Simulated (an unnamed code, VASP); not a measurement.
# Cross-check of GaAs between VASP and the unnamed code, part 2 of 2

Aim: how closely do two programs agree when they are given the same cell, functional and k mesh? The cell is taken from a series of runs on this material, whose earlier steps may have relaxed, scaled, displaced or heated it; both programs get it as it stands.

VASP 6.6.1 and the unnamed code.

So far: The starting structure; VASP: relaxation of cell and atoms, PBEsol, pair 1; the unnamed code: relaxation of cell and atoms, PBEsol, pair 1; Differences; the unnamed code: relaxation of cell and atoms, PBEsol, pair 2.

**6. VASP: relaxation of cell and atoms, PBEsol, pair 2**

Level of this step: PBEsol; plane waves and PAW (As, Ga_d) (VASP).

The same cell, functional, mesh and smearing now go to VASP, with its own data sets.

File INCAR:

```
SYSTEM = GaAs
PREC = Accurate
ENCUT = 500
EDIFF = 1E-07
NELM = 120
ISMEAR = -1
SIGMA = 0.02
LREAL = .FALSE.
ALGO = Normal
GGA = PS
NBANDS = 24
LORBIT = 11
LWAVE = .FALSE.
LCHARG = .FALSE.
ISIF = 3
IBRION = 2
NSW = 80
EDIFFG = -0.005
LASPH = .TRUE.
GGA_COMPAT = .FALSE.
NELMIN = 4
EFERMI = MIDGAP
KPAR = 2
```

File POSCAR:

```
GaAs
1.0
    4.0000000000      0.0000000000      0.0000000000
   -2.0000000000      3.4641016200      0.0000000000
    0.0000000000      0.0000000000      6.5319726500
As Ga
2 2
Direct
    0.3333333433      0.6666666767      0.3750000000
    0.6666666767      0.3333333433      0.8750000000
    0.3333333433      0.6666666767      0.0000000000
    0.6666666767      0.3333333433      0.5000000000
```

File KPOINTS:

```
Automatic mesh
0
Gamma
10 10 5
0 0 0
```

Potentials, in the order of the species: As and Ga_d (PBE family, release 64).

Launch:

```bash
$ mpirun -np 2 vasp_std
```

Numbers of over 12 decimals in the logs are rounded to 6 here.

The program printed:

```text
[banner, memory and clock lines left out]
running    2 mpi-ranks, on    1 nodes
[...]
[... a notice as in an earlier step ...]

 LDA part: xc-table for (Slater+PW92), standard interpolation
 POSCAR, INCAR and KPOINTS ok, starting setup
[...]
entering main loop
       N       E                     dE             d eps       ncg     rms          rms(c)
DAV:   1     0.237410734472E+03    0.23741E+03   -0.16928E+04  2040   0.207E+03
DAV:   2     0.766998672195E+01   -0.22974E+03   -0.22312E+03  2200   0.459E+02
DAV:   3    -0.178507919203E+02   -0.25521E+02   -0.25232E+02  2536   0.120E+02
DAV:   4    -0.185294111649E+02   -0.67862E+00   -0.67819E+00  2376   0.218E+01
[...]
DAV:  13    -0.181379668069E+02   -0.12002E-05   -0.88863E-06  2400   0.111E-02    0.793E-03
DAV:  14    -0.181379657410E+02    0.10659E-05   -0.28626E-06  2000   0.839E-03    0.158E-03
DAV:  15    -0.181379657980E+02   -0.56916E-07   -0.25204E-07  2072   0.246E-03
   1 F= -.18137966E+02 E0= -.18137966E+02  d E =-.181380E+02
[... from here on, the cycles between the ionic steps are left out ...]
   2 F= -.18139716E+02 E0= -.18139716E+02  d E =-.175061E-02
   3 F= -.18139807E+02 E0= -.18139807E+02  d E =-.184160E-02
   4 F= -.18140171E+02 E0= -.18140171E+02  d E =-.363790E-03
   5 F= -.18140242E+02 E0= -.18140242E+02  d E =-.435087E-03
   6 F= -.18140243E+02 E0= -.18140243E+02  d E =-.435492E-03
   7 F= -.18140258E+02 E0= -.18140258E+02  d E =-.151613E-04
   8 F= -.18140266E+02 E0= -.18140266E+02  d E =-.230291E-04
[...]
reached required accuracy - stopping structural energy minimisation
```

Hardware: 2 MPI ranks of Intel Xeon Platinum 8259CL at 2.50GHz (Skylake/Cascade Lake), shared host.

From OUTCAR (step 6):

```text
  Total       -0.0054877     -0.0054877      0.0002627      0.0000000      0.0000000      0.0000000
  in kB       -0.0968748     -0.0968748      0.0046368      0.0000000      0.0000000      0.0000000
  external PRESSURE =      -0.0630376 kB  Pullay stress =       0.0000000 kB

 POSITION                                       TOTAL-FORCE (eV/Angst)
 -----------------------------------------------------------------------------------
      0.00000      2.30421      2.46385         0.000000      0.000000      0.000992
      1.99550      1.15210      5.75360         0.000000      0.000000      0.000992
      0.00000      2.30421      0.00346        -0.000000     -0.000000     -0.000992
      1.99550      1.15210      3.29321        -0.000000     -0.000000     -0.000992
 -----------------------------------------------------------------------------------
    total drift:                               -0.000010     -0.000017      0.001596

  FREE ENERGIE OF THE ION-ELECTRON SYSTEM (eV)
  ---------------------------------------------------
  free  energy   TOTEN  =       -18.1402659146 eV

  energy  without entropy=      -18.1402658537  energy(sigma->0) =      -18.14026588

[... 1 part as in an earlier step ...]

[... 3 further parts left out ...]
[key lines of the parts left out:]
E-fermi :   4.0827
```

**7. Comparison**

What differs besides the data sets and the points named for the pairs above, as far as they apply: the data sets hold 56 valence electrons in the unnamed code (on its PAW soft_1 files) and 36 in VASP. Total energies have different zeros and are not compared.

Both answers:

```tsv
quantity	unnamed code	VASP	difference
volume (Å³)	90.58	90.76	-0.19 %
edge a after relaxation, in the typed setting (Å)	3.988	3.991	-0.07 %
edge c after relaxation, in the typed setting (Å)	6.575	6.580	-0.06 %
```

**8. The unnamed code: relaxation of cell and atoms, PBEsol, pair 3**

The relaxed volume is the usual yardstick between codes: in a stiff, nearly cubic crystal its relative difference is about their pressure difference at one cell divided by the bulk modulus. This pair takes another cell of the material, with 8 atoms against 4 for the pair before.

The cell is taken from a series of runs on this material, whose earlier steps may have relaxed, scaled, displaced or heated it; both programs get it as it stands.

File input.yaml:

```yaml
crystal:
  lattice:
    - [4.0, 0.0, 0.0]
    - [-2.0, 3.46410162, 0.0]
    - [0.0, 0.0, 13.06394529]
  atoms:
    - { symbol: As, position: [0.66666667, 0.33333333, 0.1875] }
    - { symbol: As, position: [0.0, 0.0, 0.4375] }
    - { symbol: As, position: [0.33333333, 0.66666667, 0.6875] }
    - { symbol: As, position: [0.0, 0.0, 0.9375] }
    - { symbol: Ga, position: [0.66666667, 0.33333333, 0.0] }
    - { symbol: Ga, position: [0.0, 0.0, 0.25] }
    - { symbol: Ga, position: [0.33333333, 0.66666667, 0.5] }
    - { symbol: Ga, position: [0.0, 0.0, 0.75] }
kpoints:
  mp_grid: { grid: [10, 10, 3] }
scf:
  occupations: { method: fermi_dirac, width: 0.02 }
hamiltonian:
  xc: pbesol
  pseudopotentials: { kind: paw, paw: { folder: soft_1 }, xc_functional: pbe }
basis:
  ecutwfc: 600
output:
  forces: true
  stress: true
relax:
  f_tol: 0.005
  max_steps: 70
  cell: { stress_tol: 0.02, p_target: 0 }
```

Launch:

```bash
$ dft run input.yaml --threads 4 --pin off --max-ram 10240MiB --backend cpu --events-out ev --progress --plain --runs-dir out
```

The program printed:

```text
[...]
Crystal: 8 atoms, lattice volume = 181.019 Å³
Basis set: ecut = 600 eV, 5987 PW (Γ), exchange–correlation on 64×64×216 points (8 copies of the dense FFT grid, shifted against one another)
Bands: 68, of which v1, the nominal top of the filled ones, is band 56 counted from 1 (55 counted from 0)
Symmetry: 12 space group operations
[...]
- [0, 0.0, 13.108590]
  atoms:
    - { symbol: As, position: [0.666667, 0.333333, 0.187762] }
    - { symbol: As, position: [0, 0, 0.436984] }
    - { symbol: As, position: [0.333333, 0.666667, 0.687762] }
    - { symbol: As, position: [0, 0, 0.936984] }
    - { symbol: Ga, position: [0.666667, 0.333333, -0.000123878] }
    - { symbol: Ga, position: [0, 0, 0.250378] }
    - { symbol: Ga, position: [0.333333, 0.666667, 0.499876] }
    - { symbol: Ga, position: [0, 0, 0.750378] }
[key lines of the parts left out:]
SCF converged after 5 iterations
Free energy (F): -34227.448356 eV
Fermi energy:    8.030080 eV
P = ⅓ Tr σ = 0.0001 GPa (0.001 kbar)
```

Together with a second run for the bands and any earlier pass of the relaxation (not shown), it took 97 s on 4 threads of Arm Neoverse V1, shared host.

**9. VASP: relaxation of cell and atoms, PBEsol, pair 3**

The same cell, functional, mesh and smearing now go to VASP, with its own data sets.

INCAR: that of step 6 with these lines changed.

```diff
@@ -10,3 +10,3 @@
 GGA = PS
-NBANDS = 24
+NBANDS = 44
 LORBIT = 11
```

File POSCAR:

```
GaAs
1.0
    4.0000000000      0.0000000000      0.0000000000
   -2.0000000000      3.4641016200      0.0000000000
    0.0000000000      0.0000000000     13.0639452900
As Ga
4 4
Direct
    0.6666666567      0.3333333233      0.1875000000
    0.9999999900      0.9999999900      0.4375000000
    0.3333333233      0.6666666567      0.6875000000
    0.9999999900      0.9999999900      0.9375000000
    0.6666666567      0.3333333233      0.0000000000
    0.9999999900      0.9999999900      0.2500000000
    0.3333333233      0.6666666567      0.5000000000
    0.9999999900      0.9999999900      0.7500000000
```

File KPOINTS:

```
Automatic mesh
0
Gamma
10 10 3
0 0 0
```

Launch:

```bash
$ mpirun -np 2 vasp_std
```

The program printed:

```text
[banner, memory and clock lines left out]
running    2 mpi-ranks, on    1 nodes
[...]
[... a notice as in an earlier step ...]

 LDA part: xc-table for (Slater+PW92), standard interpolation
 POSCAR, INCAR and KPOINTS ok, starting setup
[...]
entering main loop
       N       E                     dE             d eps       ncg     rms          rms(c)
DAV:   1     0.605462587764E+03    0.60546E+03   -0.31976E+04  2584   0.227E+03
DAV:   2     0.633040292220E+02   -0.54216E+03   -0.52650E+03  2592   0.576E+02
DAV:   3    -0.312175060893E+02   -0.94522E+02   -0.91509E+02  2880   0.172E+02
DAV:   4    -0.369615882629E+02   -0.57441E+01   -0.57056E+01  3036   0.419E+01
[...]
DAV:  17    -0.363261138433E+02    0.41357E-06   -0.13445E-06  2864   0.121E-02    0.286E-03
DAV:  18    -0.363261134981E+02    0.34524E-06   -0.64675E-07  3184   0.355E-02    0.124E-03
DAV:  19    -0.363261134752E+02    0.22897E-07   -0.24482E-07  2148   0.116E-02
   1 F= -.36326113E+02 E0= -.36326113E+02  d E =-.363261E+02
[... from here on, the cycles between the ionic steps are left out ...]
   2 F= -.36328103E+02 E0= -.36328103E+02  d E =-.198940E-02
   3 F= -.36328114E+02 E0= -.36328114E+02  d E =-.200008E-02
   4 F= -.36328478E+02 E0= -.36328478E+02  d E =-.364144E-03
   5 F= -.36328488E+02 E0= -.36328488E+02  d E =-.374836E-03
   6 F= -.36328489E+02 E0= -.36328489E+02  d E =-.375145E-03
   7 F= -.36328502E+02 E0= -.36328502E+02  d E =-.133069E-04
 trial-energy change:   -0.000013  1 .order   -0.000013   -0.000019   -0.000006
 step:   1.3286(harm=  1.4585)  dis= 0.00046  next Energy=   -36.328503 (dE=-0.142E-04)
 reached required accuracy - stopping structural energy minimisation
```

Hardware: 2 MPI ranks of Intel Xeon Platinum 8259CL at 2.50GHz (Skylake/Cascade Lake), shared host.

Parts of OUTCAR (step 9):

```text
  Total       -0.0126980     -0.0126980     -0.0017925      0.0000000      0.0000000      0.0000000
  in kB       -0.1120796     -0.1120796     -0.0158218      0.0000000      0.0000000      0.0000000
  external PRESSURE =      -0.0799936 kB  Pullay stress =       0.0000000 kB

 POSITION                                       TOTAL-FORCE (eV/Angst)
 -----------------------------------------------------------------------------------
      1.99878      1.15400      2.46305        -0.000000      0.000000     -0.003691
      1.99878      3.46199      5.73145        -0.000000     -0.000000      0.001318
     -0.00000      2.30800      9.02100         0.000000     -0.000000     -0.003691
      1.99878      3.46199     12.28940         0.000000      0.000000      0.001318
      1.99878      1.15400     13.11390         0.000000      0.000000      0.002615
      1.99878      3.46199      3.28390        -0.000000      0.000000     -0.000242
     -0.00000      2.30800      6.55595         0.000000     -0.000000      0.002615
      1.99878      3.46199      9.84184        -0.000000     -0.000000     -0.000242
 -----------------------------------------------------------------------------------
    total drift:                                0.000039      0.000067     -0.006168

  FREE ENERGIE OF THE ION-ELECTRON SYSTEM (eV)
  ---------------------------------------------------
  free  energy   TOTEN  =       -36.3285020043 eV

  energy  without entropy=      -36.3285019063  energy(sigma->0) =      -36.32850196

[... 1 part as in an earlier step ...]

[... 3 further parts left out ...]
[key lines of the parts left out:]
E-fermi :   4.0310
```

**10. Comparison**

What differs besides the data sets and the points named for the pairs above, as far as they apply: the data sets hold 112 valence electrons in the unnamed code (on its PAW soft_1 files) and 72 in VASP. Total energies have different zeros and are not compared.

Compared:

```tsv
quantity	unnamed code	VASP	difference
volume (Å³)	181.15	181.52	-0.20 %
edge a after relaxation, in the typed setting (Å)	3.995	3.998	-0.08 %
edge c after relaxation, in the typed setting (Å)	13.109	13.116	-0.06 %
```

**11. Results**

```json
{
 "difference in volume (relaxation of cell and atoms, PBEsol, pair 1)": "-0.22 %",
 "difference in volume (relaxation of cell and atoms, PBEsol, pair 2)": "-0.19 %",
 "difference in volume (relaxation of cell and atoms, PBEsol, pair 3)": "-0.20 %"
}
```

In words: The difference in volume is -0.22 % (relaxation of cell and atoms, PBEsol, pair 1), within the 1.2 % picked in this series as the mark of a large difference, as far as the stopping tolerances let one tell. The data sets hold unlike numbers of valence electrons (28 in the unnamed code and 18 in VASP, 56 in the unnamed code and 36 in VASP and 112 in the unnamed code and 72 in VASP), so part of the differences may come from the potentials. Such differences can come from data sets, numerical settings and the points named under the comparisons, not from the functional's error against experiment.

[Lines on the potential files, build, host, timing and source positions are cut from VASP's logs without a mark.]

[Logs are printed without paths, hosts, clocks, repeated set-up lines and the standing remarks that a program may print on its own settings, such as how far it seeks lower states.]

[Hosts, paths, dates, database ids (printed as entryN), source tags and the programs' standing remarks are cut or masked in the printed files.]

[VASP runs that did not converge can be left out without a line of their own.]
